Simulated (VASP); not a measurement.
All values below come from r2SCAN meta-GGA, VASP's PBE PAW potentials (set 64) (plane waves; VASP).

VASP input:

INCAR:
```
! general
SYSTEM =MnSi
PREC   =Accurate
ENCUT  =400
LREAL  =.False.
LASPH  =.True.

! electronic loop
EDIFF  =1E-6
NELM   =100
ALGO   =Normal
LMAXMIX=4
LMIXTAU=.True.

! smearing
ISMEAR =0
SIGMA  =0.05

! functional
METAGGA=R2SCAN

! spin
ISPIN  =2

! ions
ISIF   =2

! output
LWAVE  =.False.
LCHARG =.False.
LORBIT =11
```

File KPOINTS:
```
Automatic mesh
0
Gamma
8 8 8
0 0 0
```

File POSCAR:
```
MnSi
4.4787520
  0.9999999887   0.0000000000   0.0000000000
  0.0000000000   0.9999999887   0.0000000000
  0.0000000000   0.0000000000   0.9999999887
Mn Si
4 4
direct
  0.3632600858   0.1367399142   0.8632600858
  0.1367399142   0.8632600858   0.3632600858
  0.8632600858   0.3632600858   0.1367399142
  0.6367399142   0.6367399142   0.6367399142
  0.6541506818   0.8458493182   0.1541506818
  0.8458493182   0.1541506818   0.6541506818
  0.1541506818   0.6541506818   0.8458493182
  0.3458493182   0.3458493182   0.3458493182
```

POTCAR, in this order: Mn_pv Si (PBE.64 set). Program: vasp_std. The INCAR's line for the spin-polarised start is left out here.

The run wrote:

OSZICAR:
```
       N       E                     dE             d eps       ncg     rms          rms(c)
DAV:   1     0.704013514952E+03    0.70401E+03   -0.32738E+04  7968   0.167E+03
DAV:   2    -0.508664779331E+02   -0.75488E+03   -0.73231E+03  7576   0.519E+02
DAV:   3    -0.113816818287E+03   -0.62950E+02   -0.60686E+02  9094   0.156E+02
DAV:   4    -0.115641150176E+03   -0.18243E+01   -0.18086E+01  9020   0.268E+01
DAV:   5    -0.115676961621E+03   -0.35811E-01   -0.35763E-01  8934   0.412E+00    0.391E+01
DAV:   6    -0.106164575972E+03    0.95124E+01   -0.22111E+02  8984   0.110E+02    0.290E+01
DAV:   7    -0.965189669868E+02    0.96456E+01   -0.71270E+01  8140   0.616E+01    0.989E+00
DAV:   8    -0.966102739812E+02   -0.91307E-01   -0.29341E+00  8286   0.827E+00    0.410E+00
DAV:   9    -0.966910302643E+02   -0.80756E-01   -0.56380E-01  8084   0.547E+00    0.150E+00
DAV:  10    -0.967137660219E+02   -0.22736E-01   -0.44937E-02  8090   0.134E+00    0.643E-01
DAV:  11    -0.967156195497E+02   -0.18535E-02   -0.64352E-03  8700   0.526E-01    0.250E-01
DAV:  12    -0.967159766265E+02   -0.35708E-03   -0.18201E-03  7792   0.272E-01    0.129E-01
DAV:  13    -0.967164569398E+02   -0.48031E-03   -0.97807E-04  7910   0.211E-01    0.583E-02
DAV:  14    -0.967165938053E+02   -0.13687E-03   -0.24605E-04  7974   0.118E-01    0.110E-02
DAV:  15    -0.967166087142E+02   -0.14909E-04   -0.37065E-05  8552   0.400E-02    0.830E-03
DAV:  16    -0.967166135635E+02   -0.48493E-05   -0.62452E-06  7250   0.186E-02    0.332E-03
DAV:  17    -0.967166144466E+02   -0.88308E-06   -0.99604E-07  4004   0.676E-03
   1 F= -.96716614E+02 E0= -.96715572E+02  d E =-.208553E-02  mag=     4.0000
```

### OUTCAR
```
------------------------ aborting loop because EDIFF is reached ----------------------------------------
  FORCE on cell =-STRESS in cart. coord.  units (eV):
  Direction    XX          YY          ZZ          XY          YZ          ZX
  --------------------------------------------------------------------------------------
  Total        0.0126011      0.0126011      0.0126011      0.0000000      0.0000000      0.0000000
  in kB        0.2247235      0.2247235      0.2247235      0.0000000      0.0000000      0.0000000
  external PRESSURE =       0.2247235 kB  Pullay stress =       0.0000000 kB
  volume of cell :       89.84
      direct lattice vectors                 reciprocal lattice vectors
     4.478751949  0.000000000  0.000000000     0.223276487  0.000000000  0.000000000
     0.000000000  4.478751949  0.000000000     0.000000000  0.223276487  0.000000000
     0.000000000  0.000000000  4.478751949     0.000000000  0.000000000  0.223276487
 POSITION                                       TOTAL-FORCE (eV/Angst)
 -----------------------------------------------------------------------------------
      1.62695      0.61242      3.86633         0.005069     -0.005069      0.005069
      0.61242      3.86633      1.62695        -0.005069      0.005069      0.005069
      3.86633      1.62695      0.61242         0.005069      0.005069     -0.005069
      2.85180      2.85180      2.85180        -0.005069     -0.005069     -0.005069
      2.92978      3.78835      0.69040         0.005461     -0.005461      0.005461
      3.78835      0.69040      2.92978        -0.005461      0.005461      0.005461
      0.69040      2.92978      3.78835         0.005461      0.005461     -0.005461
      1.54897      1.54897      1.54897        -0.005461     -0.005461     -0.005461
 -----------------------------------------------------------------------------------
    total drift:                                0.000002      0.000004      0.000000
  FREE ENERGIE OF THE ION-ELECTRON SYSTEM (eV)
  ---------------------------------------------------
  free  energy   TOTEN  =       -96.7166144466 eV

  energy  without entropy=      -96.7145289144  energy(sigma->0) =      -96.71557168

 total charge

# of ion       s       p       d       tot
------------------------------------------
    1        0.368   6.422   5.294  12.084
    2        0.368   6.422   5.294  12.084
    3        0.368   6.422   5.294  12.084
    4        0.368   6.422   5.294  12.084
    5        0.733   0.933   0.000   1.666
    6        0.733   0.933   0.000   1.666
    7        0.733   0.933   0.000   1.666
    8        0.733   0.933   0.000   1.666
--------------------------------------------------
tot          4.404  29.420  21.174  54.998

 magnetization (x)

# of ion       s       p       d       tot
------------------------------------------
    1       -0.001   0.006   1.121   1.126
    2       -0.001   0.006   1.121   1.126
    3       -0.001   0.006   1.121   1.126
    4       -0.001   0.006   1.121   1.126
    5       -0.019  -0.055   0.000  -0.074
    6       -0.019  -0.055   0.000  -0.074
    7       -0.019  -0.055   0.000  -0.074
    8       -0.019  -0.055   0.000  -0.074
--------------------------------------------------
tot         -0.080  -0.198   4.486   4.208
```
(Selected blocks of OUTCAR.)

The run has a spin-polarised start. Other spin orders were not tried in this run.

The structure comes from a computed database's MnSi entry (P2_13); how it stands against other phases isn't given here. It was relaxed first.
